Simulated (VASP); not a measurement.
All values below come from RPA correlation on PBE orbitals, VASP's PBE PAW potentials (set 64) (plane waves; VASP).

The input files of a VASP run:

**KPOINTS**
```
Automatic mesh
0
Gamma
8 8 8
0 0 0
```

**INCAR**
```
SYSTEM  =  Li
PREC  =  Normal; ENCUT  =  500; LREAL  =  .False.
LASPH  =  .True.; NBANDS  =  555
ALGO  =  ACFDT
ISMEAR  =  -1; SIGMA  =  0.1
GGA  =  PE
LWAVE  =  .False.; LCHARG  =  .False.
NOMEGA  =  16; ENCUTGW  =  300
```

POSCAR:
```
Li
1
   -1.7450000000     1.7450000000     1.7450000000
    1.7450000000    -1.7450000000     1.7450000000
    1.7450000000     1.7450000000    -1.7450000000
Li
1
Direct
  0.0000000000   0.0000000000   0.0000000000
```

POTCAR, in this order: Li_sv_GW (PBE.64 set). Program: vasp_std. Read from the step before: WAVECAR. No WAVEDER was found, which VASP accepts for metals.

Output

OSZICAR:
```
energies w=
    0.000    0.030    0.000    0.098    0.000    0.188    0.000    0.327
    0.000    0.552    0.000    0.933    0.000    1.592    0.000    2.757
    0.000    4.862    0.000    8.751    0.000   16.123    0.000   30.499
    0.000   59.501    0.000  120.656    0.000  260.231    0.000  672.864
NQ=   1    0.0000    0.0000    0.0000,
 performed       7960000 updates of chi_q(r,r)
NQ=   2    0.1250    0.0000    0.0000,
 performed      15920000 updates of chi_q(r,r)
NQ=   3    0.2500    0.0000    0.0000,
 performed      23880000 updates of chi_q(r,r)
NQ=   4    0.3750    0.0000    0.0000,
 performed      31837000 updates of chi_q(r,r)
NQ=   5    0.5000    0.0000    0.0000,
 performed      39794000 updates of chi_q(r,r)
NQ=   6    0.1250    0.1250    0.0000,
 performed      47754000 updates of chi_q(r,r)
NQ=   7    0.2500    0.1250    0.0000,
 performed      55712000 updates of chi_q(r,r)
NQ=   8    0.3750    0.1250    0.0000,
 performed      63669000 updates of chi_q(r,r)
NQ=   9    0.2500    0.2500    0.0000,
 performed      71625000 updates of chi_q(r,r)
NQ=  10    0.3750    0.2500    0.0000,
 performed      79581000 updates of chi_q(r,r)
NQ=  11    0.1250    0.1250    0.1250,
 performed      87538000 updates of chi_q(r,r)
NQ=  12    0.2500    0.1250    0.1250,
 performed      95494000 updates of chi_q(r,r)
NQ=  13    0.3750    0.1250    0.1250,
 performed     103450000 updates of chi_q(r,r)
NQ=  14   -0.1250    0.1250    0.1250,
 performed     111410000 updates of chi_q(r,r)
NQ=  15    0.2500    0.2500    0.1250,
 performed     119366000 updates of chi_q(r,r)
NQ=  16   -0.2500    0.2500    0.1250,
 performed     127324000 updates of chi_q(r,r)
NQ=  17   -0.3750    0.3750    0.1250,
 performed     135281000 updates of chi_q(r,r)
NQ=  18   -0.2500    0.3750    0.1250,
 performed     143239000 updates of chi_q(r,r)
NQ=  19    0.5000    0.5000    0.1250,
 performed     151194000 updates of chi_q(r,r)
NQ=  20   -0.3750    0.5000    0.1250,
 performed     159149000 updates of chi_q(r,r)
NQ=  21   -0.3750   -0.3750    0.1250,
 performed     167103000 updates of chi_q(r,r)
NQ=  22    0.2500    0.2500    0.2500,
 performed     175059000 updates of chi_q(r,r)
NQ=  23   -0.2500    0.2500    0.2500,
 performed     183017000 updates of chi_q(r,r)
NQ=  24   -0.3750    0.3750    0.2500,
 performed     190973000 updates of chi_q(r,r)
NQ=  25    0.5000    0.5000    0.2500,
 performed     198926000 updates of chi_q(r,r)
NQ=  26   -0.3750    0.5000    0.2500,
 performed     206879000 updates of chi_q(r,r)
NQ=  27   -0.3750    0.3750    0.3750,
 performed     214833000 updates of chi_q(r,r)
NQ=  28    0.5000    0.5000    0.3750,
 performed     222785000 updates of chi_q(r,r)
NQ=  29    0.5000    0.5000    0.5000,
 performed     230739000 updates of chi_q(r,r)
```

OUTCAR:
```


      cutoff energy     smooth cutoff   RPA   correlation   Hartree contr. to MP2
---------------------------------------------------------------------------------
            300.000           240.000       -2.3805693563       -5.6035778707
            285.714           228.571       -2.3436768494       -5.5623662230
            272.109           217.687       -2.3065386284       -5.5209358905
            259.151           207.321       -2.2693659649       -5.4795285423
            246.811           197.449       -2.2323720850       -5.4383857098
            235.058           188.046       -2.1957220375       -5.3976929747
            223.865           179.092       -2.1595686732       -5.3576213625
            213.204           170.564       -2.1241240045       -5.3184082066
  linear regression
  converged value                           -2.7533079888       -6.0177928204
```
(Selected blocks of OUTCAR.)

The mesh is coarse, so the correlation energy is not converged in k-points.

The compound is Li in the bcc structure. The cell was not relaxed at this level.
